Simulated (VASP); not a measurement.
VASP runs on SbPt (space group Cmcm) share one base input (PBE GGA, plane waves, VASP's PBE PAW potentials (set 64)) and change the settings named in each case.

File KPOINTS:
```
Automatic mesh
0
gamma
  3 3 3
```

**POSCAR**
```
SbPt
1
    2.5527390000    -6.7457040000     0.0000000000
    2.5527390000     6.7457040000     0.0000000000
    0.0000000000     0.0000000000     5.0307350000
Sb Pt
2 2
Direct
  0.5640000000   0.4360000000   0.2500000000
  0.4360000000   0.5640000000   0.7500000000
  0.8547500000   0.1452500000   0.2500000000
  0.1452500000   0.8547500000   0.7500000000
```

INCAR:
```
! general
SYSTEM =SbPt
PREC   =Accurate
ENCUT  =300
LREAL  =.FALSE.
LASPH  =.TRUE.

! electronic loop
EDIFF  =1E-6
NELM   =100
ALGO   =Normal
LMAXMIX=6

! smearing
ISMEAR =-1
SIGMA  =0.1

! functional
GGA    =PE

! ions
ISIF   =2

! output
LWAVE  =.FALSE.
LCHARG =.FALSE.
```

POTCAR, in this order: Sb Pt (PBE.64 set). Program: vasp_std.

```tsv
change	E(σ→0) (eV/atom)	pressure (GPa)	largest force (eV/Å)	−TS (eV)
base run	-3.1267	-9.93	0.709	-0.1943
GGA = PS	-3.3655	-11.34	0.775	-0.1973
GGA_COMPAT = .FALSE., LNONCOLLINEAR = .TRUE., LSORBIT = .TRUE., MAGMOM = 0.0 0.0 0.0 0.0 0.0 0.0 0.0 0.0 0.0 0.0 0.0 0.0, program vasp_ncl	-3.3549	-9.43	0.657	-0.2556
KPOINTS 4×4×4 Γ-centred mesh	-3.1324	___	___	___
```

**Question.** What belongs in the gaps?

**Answer.** 
- KPOINTS 4×4×4 Γ-centred mesh, pressure (GPa): -10.00
- KPOINTS 4×4×4 Γ-centred mesh, largest force (eV/Å): 0.687
- KPOINTS 4×4×4 Γ-centred mesh, −TS (eV): -0.2125

Energies of different potentials or functionals have different zeros.  Unless said otherwise, spin-orbit coupling is left out, though it shifts the bands of the heavy elements here. At 300 eV the pressure can carry a Pulay error.

Left out are runs that ran out of time, are held back, or changed the cell or the kind of run, fixed moments of cells without a moment, rows past the twelfth, gaps on odd meshes, pressures of charged cells and columns that move by less than the noise.

The structure was generated: SbPt was put into an ordered model structure, which need not be its known phase. The cell was not relaxed at this level, and forces remain on its atoms. At 43.3 Å³/atom it is strongly stretched, far above the volume of real PtSb, which is why the pressures are so negative; the energies are not those of the equilibrium compound. All runs are without spin polarisation or start from zero moments.
